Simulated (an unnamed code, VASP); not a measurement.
# Cross-check of CdCl2 between VASP and the unnamed code

Aim: how closely do two programs agree when they are given the same cell, functional and k mesh? The cell is generated by rule, not measured, and may not be a known phase. Of the first pair: The structure shown is the start of the unnamed-code relaxation below; VASP solves that cell, so the two are compared at the walk's first step.

Method: plane waves, with VASP 6.6.1 beside it; PBE with D3(BJ), in the unnamed code.

### 1. Set-up

It takes space group P-3m1 (No. 164, trigonal). Conventional cell: a = 3.860 Å, b = 3.860 Å, c = 5.850 Å, α = 90.00°, β = 90.00°, γ = 120.00°. Nearest to Cl lie 3 Cd at 2.64 Å. Cd has 6 Cl at 2.64 Å nearest. Farther neighbours and most contacts between anions are not listed.

### 2. The unnamed code: relaxation, PBE with D3(BJ)

The unnamed code runs on its default PAW (the set named soft_2) files.

The two programs are compared at the cell with which this relaxation starts, whose forces are those of its first step.

File input.yaml:

```yaml
crystal:
  lattice:
    - [3.86, 0.0, 0.0]
    - [-1.93, 3.3428580586, 0.0]
    - [0.0, 0.0, 5.85]
  atoms:
    - { symbol: Cl, position: [0.3333333333, 0.6666666667, 0.0] }
    - { symbol: Cd, position: [0.0, 0.0, 0.2427350427] }
    - { symbol: Cl, position: [0.6666666667, 0.3333333333, 0.4854700855] }
kpoints:
  mp_grid: { grid: [8, 8, 4] }
scf:
  occupations: { method: fixed }
  max_iter: 120
hamiltonian:
  xc: pbe
  dispersion: d3bj
output: {}
relax:
  f_tol: 0.01
  max_steps: 40
  cell: { fix: [a, b, angles] }
```

On the command line:

```bash
$ dft run input.yaml --threads 4 --pin off --max-ram 10240MiB --backend cpu --events-out ev --progress --plain --runs-dir out
```

Numbers of over 12 decimals in the logs are rounded to 6 here.

The program printed:

```text
Engine: dft, x86_64-unknown-linux-gnu
Pseudopotentials: kind: paw
Pseudopotential: Cl, paw, valence charge 7, recommended cutoff 420 eV (normal), Cl.paw
Pseudopotential: Cd, paw, valence charge 20, recommended cutoff 420 eV (normal), Cd.paw
Functional definition: PBE
  parameter kappa = 0.804
  parameter beta = 0.066725
  exchange = pbe_x(kappa = kappa, mu = beta*pi^2/3)
  correlation = pbe_c(beta = beta)
Crystal: 3 atoms, lattice volume = 75.485 Å³
Basis set: ecut = 420 eV, 1495 PW (Γ), exchange–correlation on 54×54×80 points (8 copies of the dense FFT grid, shifted against one another)
Bands: 21, of which v1, the nominal top of the filled ones, is band 17 counted from 1 (16 counted from 0)
Symmetry: 12 space group operations
Space group: P-3m1 (ITA 164), of the structure as read, at distance tolerance 4.2e-5 Å
k-points: 35 of 256
Non-local potential: Cl, projectors of the file, l = 0: 2, l = 1: 2, l = 2: 2
Non-local potential: Cd, projectors of the file, l = 0: 3, l = 1: 2, l = 2: 2, l = 3: 1
PAW form: soft (Blöchl's): semilocal exchange-correlation on the pseudo side does not see the compensation charge
PAW one-centre angular grid: Cl, 110 points (default); XC on 64 Gauss nodes
PAW one-centre angular grid: Cd, 590 points (default); XC on 64 Gauss nodes
Initial density: superposition of atomic densities (neutral atoms: chi_scale 0, normalization atom), corrected by the library's trained network
Initial wavefunctions: pseudopotential atomic-orbital guess
Functional: x = pbe(κ = 0.804, μ = 0.219515), c = pbe(β = 0.066725)
SCF iter   1: F=—  HF=-10417.433764 eV  |F-HF|=—  |Δ(HF+E_count)|=         —  Δρ=4.80e-4  dr2=1.88e-4  ethr=1.77e-3  ⟨swp⟩=5.1  Hψ=2881  notcnv=0  defer=70
preconditioner: auto → Resta (q_TF=auto, 2.389 Å⁻¹)  ε∞=3.9  [insulator: Δε(μ)=3.598 eV  Ē_g=12.736 eV  n_scr=22 (ndim 8)  ℏωp=21.8 eV  f_vac=0.142  ε∞_Penn≈3.9]
SCF iter   2: F=—  HF=-10417.434402 eV  |F-HF|=—  |Δ(HF+E_count)|=   6.37e-4  Δρ=2.65e-4  dr2=2.18e-5  ethr=5.53e-7  ⟨swp⟩=2.9  Hψ=1810  notcnv=0  defer=70
SCF iter   3: F=—  HF=-10417.434431 eV  |F-HF|=—  |Δ(HF+E_count)|=   2.88e-5  Δρ=1.19e-4  dr2=5.00e-6  ethr=6.42e-8  ⟨swp⟩=2.5  Hψ=1147  notcnv=0  defer=69
SCF iter   4: F=—  HF=-10417.434443 eV  |F-HF|=—  |Δ(HF+E_count)|=   1.24e-5  Δρ=1.62e-5  dr2=2.11e-7  ethr=1.47e-8  ⟨swp⟩=2.0  Hψ=1218  notcnv=0  defer=70
iter 5 did not close the SCF: its close was put off for the readings that it lacked (scf_convergence_deferred on its scf_iter line)
SCF iter   5: F=-10417.434443 eV  HF=-10417.434443 eV  |F-HF|=4.15e-8  |Δ(HF+E_count)|=   1.80e-7  Δρ=7.55e-6  dr2=4.64e-8  ethr=6.21e-10  ⟨swp⟩=2.1  Hψ=1279  notcnv=0  defer=70
SCF iter   6: F=-10417.434443 eV  HF=-10417.434443 eV  |F-HF|=8.10e-9  |Δ(HF+E_count)|=   4.70e-8  Δρ=1.72e-6  dr2=2.72e-9  ethr=1.37e-10  ⟨swp⟩=2.4  Hψ=2622  notcnv=0
SCF 1 converged in 6 iterations: F = -10417.434443 eV  dr2 = 2.72e-9
  greatest PAW one-centre occupation: 1.000 electrons in one spin orbital (limit 2), on the Cd atom at site 1 (counted from 0), in its partial waves of l = 0
relax step   1: F+E_penalty+E_count = -10417.43444319 eV  Δ(F+E_penalty+E_count) = +0.000e0 eV  max|allowed force component| = 1.349e-1 eV/Å  Δτ_max = 0.0000 Å  P = +0.475 GPa  Ω = 75.485 Å³  fix = [a, b, alpha, beta, gamma]  reactions: a +0.403, b +0.403 GPa  (6 SCF iters, dr2 threshold 1.00e-7 eV, accepted)
[...]
relax step   2: F+E_penalty+E_count = -10417.43447001 eV  Δ(F+E_penalty+E_count) = -2.682e-5 eV  max|allowed force component| = 1.346e-1 eV/Å  Δτ_max = 0.0472 Å  P = -0.580 GPa  Ω = 75.155 Å³  energy of the carried Pulay correction = +5.500e-5 eV  fix = [a, b, alpha, beta, gamma]  (6 SCF iters, dr2 threshold 3.00e-7 eV, rejected (line search))
[...]
relax step   3: F+E_penalty+E_count = -10417.43730750 eV  Δ(F+E_penalty+E_count) = -2.864e-3 eV  max|allowed force component| = 1.021e-3 eV/Å  Δτ_max = 0.0229 Å  P = -0.063 GPa  Ω = 75.346 Å³  energy of the carried Pulay correction = +2.306e-5 eV  fix = [a, b, alpha, beta, gamma]  reactions: a -0.092, b -0.092 GPa  (8 SCF iters, accepted)
[...]
relax step   4: F+E_penalty+E_count = -10417.43728503 eV  Δ(F+E_penalty+E_count) = +2.246e-5 eV  max|allowed force component| = 1.023e-3 eV/Å  Δτ_max = 0.0000 Å  P = -0.063 GPa  Ω = 75.346 Å³  fix = [a, b, alpha, beta, gamma]  reactions: a -0.093, b -0.093 GPa  stress off target by 4.83e-3 GPa on what of the cell is left free  SCF on the basis re-selected at this cell (its energy is not comparable with the rows above)  (4 SCF iters)
basis re-selected at this cell: Δ(F+E_penalty+E_count) = +2.246e-5 eV, ΔP = -0.000 GPa vs the last step (what re-selecting the basis moved, of the pressure what is left beyond the Pulay correction that the steps carried, after the strain that the cell walked since its last selection, with what the two solves' SCF thresholds leave and, on support functions, any second-order correction that the steps lacked; it is no m [...]
SCF converged after 4 iterations
Free energy (F): -10417.437285 eV
Harris-Foulkes:  -10417.437285 eV  (|F-HF|=3.64e-12)
Internal energy: -10417.437285 eV  (E = F + TS)
E sigma→0 (E₀):  -10417.437285 eV
Fermi energy:    3.718729 eV
--- Per-component energies (eV) ---
  E_band       = -570.547349
  E_kinetic    = 826.531400
  E_local      = -5015.058917  (includes V_loc(G=0)·N_el)
  E_nonlocal   = 92.515706
  E_hartree    = 2263.307567
  E_xc         = -390.031513
  E_vxc        = -464.392128  (∫ρ·V_xc dr)
  E_paw        = -5403.656792  (= ΣΔE_a)
  E_vpaw       = -536.758719  (= ΣTr[D̂ρ^β])
  E_aug_tail   = 0.000193  (compensation charges beyond the density's cutoff)
  E_ewald      = -2790.333287
  E_disp       = -0.711643  (pairwise vdW)
  E_smearing   = -0.000000  (= −TS)
  E_closure    = -0.000000  (closes the sum)
  Σ components = -10417.437285   (vs F -10417.437285, Δ=0.00e0)
--- Forces (eV/Å), atoms counted from 1 ---
  atom   1  Cl    -0.00000000    -0.00000000    -0.00102316
  atom   2  Cd    -0.00000000     0.00000000     0.00000000
  atom   3  Cl    -0.00000000     0.00000000     0.00102316
  max |Σ_I F_I| component: 3.70e-17 eV/Å
--- Stress (GPa, compression-positive) ---
       -0.092562      -0.000000      -0.000000
        0.000000      -0.092562       0.000000
       -0.000000       0.000000      -0.004834
  P = ⅓ Tr σ = -0.0633 GPa (-0.633 kbar)
--- Relaxed structure (3 steps of the walk, 2 accepted, 1 SCFs on fresh bases) ---
  F+E_penalty+E_count = -10417.43728503 eV   max|allowed force component| = 1.023e-3 eV/Å   (the final SCF, on the basis selected at the relaxed cell)
  cell:  # Å, volume = 75.3463 Å³
    - [3.860000, 0, 0]
    - [-1.930000, 3.342858, 0]
    - [0, 0, 5.839246]
  atoms:
    - { symbol: Cl, position: [0.333333, 0.666667, -0.0039184] }
    - { symbol: Cd, position: [0, 0, 0.242735] }
    - { symbol: Cl, position: [0.666667, 0.333333, 0.489388] }
```

Run time: 1.9 s. Hardware: 4 threads of Intel Xeon Platinum 8488C (Sapphire Rapids), shared host; peak memory 0.47 GiB.

Reading the cycles: dr2 is the Hartree energy of the density residual (eV), the measure of convergence; HF is the Harris–Foulkes estimate of the energy, which meets the free energy F at convergence.

### 3. VASP: single point, PBE with D3(BJ), start cell, pair 1

The same cell, functional and mesh now go to VASP, with its own data sets.

Lines of VASP's logs that name or quote its potential files are left out.

File INCAR:

```
SYSTEM = CdCl2
PREC = Accurate
ENCUT = 400
EDIFF = 1E-06
NELM = 120
ISMEAR = 0
SIGMA = 0.01
LREAL = .FALSE.
ALGO = Normal
GGA = PE
IVDW = 12
NBANDS = 19
LORBIT = 11
LWAVE = .FALSE.
LCHARG = .FALSE.
ISIF = 2
LASPH = .TRUE.
GGA_COMPAT = .FALSE.
EFERMI = MIDGAP
```

File POSCAR:

```
CdCl2
1.0
    3.8600000000      0.0000000000      0.0000000000
   -1.9300000000      3.3428580000      0.0000000000
    0.0000000000      0.0000000000      5.8500000000
Cl Cd
2 1
Direct
    0.3333333333      0.6666666667      1.0000000000
    0.6666666667      0.3333333333      0.4854700854
    0.0000000000      0.0000000000      0.2427350427
```

File KPOINTS:

```
Automatic mesh
0
Gamma
8 8 4
0 0 0
```

PAW data sets: Cl and Cd (PBE family, release 64).

On the command line:

```bash
$ mpirun -np 1 vasp_std
```

The program printed:

```text
[banner, memory and clock lines left out]
running    1 mpi-ranks, on    1 nodes
 distrk:  each k-point on    1 cores,    1 groups
 distr:  one band on    1 cores,    1 groups

 POSCAR found type information on POSCAR ClCd
 POSCAR found :  2 types and       3 ions
 LDA part: xc-table for (Slater+PW92), standard interpolation
 POSCAR, INCAR and KPOINTS ok, starting setup
 FFT: planning ... GRIDC
 FFT: planning ... GRID_SOFT
 FFT: planning ... GRID
 WAVECAR not read
 entering main loop
       N       E                     dE             d eps       ncg     rms          rms(c)
DAV:   1     0.156686666298E+03    0.15669E+03   -0.11081E+04  1338   0.100E+03
DAV:   2     0.949673753868E+00   -0.15574E+03   -0.15107E+03  1609   0.266E+02
DAV:   3    -0.820334487142E+01   -0.91530E+01   -0.91248E+01  1580   0.660E+01
DAV:   4    -0.829381053988E+01   -0.90466E-01   -0.90432E-01  1743   0.692E+00
DAV:   5    -0.829505320439E+01   -0.12427E-02   -0.12426E-02  1649   0.776E-01    0.813E+00
DAV:   6    -0.768691221290E+01    0.60814E+00   -0.10566E+00  1552   0.136E+01    0.673E+00
DAV:   7    -0.764766020451E+01    0.39252E-01   -0.36083E-01  1536   0.442E+00    0.334E+00
DAV:   8    -0.764706110550E+01    0.59910E-03   -0.67096E-02  1569   0.306E+00    0.577E-01
DAV:   9    -0.764574302281E+01    0.13181E-02   -0.94857E-03  1506   0.133E+00    0.245E-01
DAV:  10    -0.764591401124E+01   -0.17099E-03   -0.92995E-04  1488   0.230E-01    0.436E-02
DAV:  11    -0.764592384879E+01   -0.98376E-05   -0.15394E-04  1554   0.142E-01    0.299E-02
DAV:  12    -0.764594181265E+01   -0.17964E-04   -0.29513E-05  1401   0.437E-02    0.713E-03
DAV:  13    -0.764594174639E+01    0.66259E-07   -0.34160E-06  1673   0.227E-02
   1 F= -.83557626E+01 E0= -.83557626E+01  d E =0.000000E+00
```

(Part 1 of 2 ends here.)

[Lines on the potential files, build, host, timing and source positions are cut from VASP's logs without a mark.]

[Logs are printed without paths, hosts, clocks, repeated set-up lines and the standing remarks that a program may print on its own settings, such as how far it seeks lower states.]

[Hosts, paths, dates, database ids (printed as entryN), source tags and the programs' standing remarks are cut or masked in the printed files.]

[VASP runs that did not converge can be left out without a line of their own.]
